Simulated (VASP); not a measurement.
A convergence study with VASP on CdF₂ (fluorite): a few settings are varied, all else stays as given below, so the limit is that of these other settings. The cell's lengths are 1 % over those of the tabulated start and one atom is moved, so it is off equilibrium.

```yaml
crystal:
  lattice:
    - [0.00000, 2.72195, 2.72195]
    - [2.72195, 0.00000, 2.72195]
    - [2.72195, 2.72195, 0.00000]
  atoms:
    - { symbol: Cd, position: [0.00000, 0.00000, 0.00000] }
    - { symbol: F, position: [0.25000, 0.25000, 0.25000] }
    - { symbol: F, position: [0.73887, 0.76113, 0.76113] }
```

The numbers are results of PBE GGA, VASP's PBE PAW potentials (set 64) (plane waves; VASP), not measurements. The last row used: ADDGRID = .TRUE., 600 eV cut-off, 8×8×8 Γ-centred mesh, Gaussian smearing of 0.050 eV, potentials Cd F.

Gaps are read on the run's mesh, which can miss a band edge.

```csv
setting,E (eV/atom),pressure (GPa),largest force (eV/Å),gap on the mesh (eV),plane waves
"ADDGRID = unset, ENCUT = 300, PREC = Low",-3.7319,-61.64,0.219,3.043,531
"ADDGRID = unset, ENCUT = 300, PREC = Normal",___,-61.77,___,3.042,531
"ADDGRID = .TRUE., ENCUT = 300, PREC = Normal",___,-61.77,___,3.042,531
"ADDGRID = unset, ENCUT = 300, PREC = Accurate",-3.7271,-61.43,0.199,3.041,531
"ADDGRID = .TRUE., ENCUT = 300, PREC = Accurate",-3.7271,-61.43,0.199,3.041,531
"ADDGRID = unset, ENCUT = 400, PREC = Low",-3.6417,-6.59,0.283,2.982,754
"ADDGRID = unset, ENCUT = 400, PREC = Normal",-3.6389,-6.71,0.275,2.981,754
"ADDGRID = .TRUE., ENCUT = 400, PREC = Normal",-3.6389,-6.72,0.274,2.981,754
"ADDGRID = unset, ENCUT = 400, PREC = Accurate",-3.6380,-6.79,0.274,2.981,754
"ADDGRID = .TRUE., ENCUT = 400, PREC = Accurate",-3.6380,-6.79,0.274,2.981,754
"ADDGRID = unset, ENCUT = 500, PREC = Low",-3.6320,2.66,0.276,2.959,1036
"ADDGRID = unset, ENCUT = 500, PREC = Normal",-3.6291,2.52,0.268,2.958,1036
"ADDGRID = .TRUE., ENCUT = 500, PREC = Normal",-3.6291,2.52,0.268,2.958,1036
"ADDGRID = unset, ENCUT = 500, PREC = Accurate",-3.6291,2.52,0.268,2.958,1036
"ADDGRID = .TRUE., ENCUT = 500, PREC = Accurate",-3.6291,2.52,0.268,2.958,1036
"ADDGRID = unset, ENCUT = 600, PREC = Low",-3.6332,2.70,0.276,2.960,1365
"ADDGRID = unset, ENCUT = 600, PREC = Normal",-3.6303,2.57,0.267,2.959,1365
"ADDGRID = .TRUE., ENCUT = 600, PREC = Normal",-3.6303,2.57,0.267,2.959,1365
"ADDGRID = unset, ENCUT = 600, PREC = Accurate",-3.6303,2.57,0.267,2.959,1365
"ADDGRID = .TRUE., ENCUT = 600, PREC = Accurate",-3.6303,2.57,0.267,2.959,1365
```

What belongs in the gaps?

- ADDGRID = unset, ENCUT = 300, PREC = Normal, E (eV/atom): -3.7293
- ADDGRID = unset, ENCUT = 300, PREC = Normal, largest force (eV/Å): 0.214
- ADDGRID = .TRUE., ENCUT = 300, PREC = Normal, E (eV/atom): -3.7292
- ADDGRID = .TRUE., ENCUT = 300, PREC = Normal, largest force (eV/Å): 0.209

Left out are rungs that failed or repeat a setting and relaxations that didn't move; long series are thinned to 24 rows.

The compound is CdF2 in the fluorite structure. The cell was not relaxed at this level, it is distorted from the ideal structure.
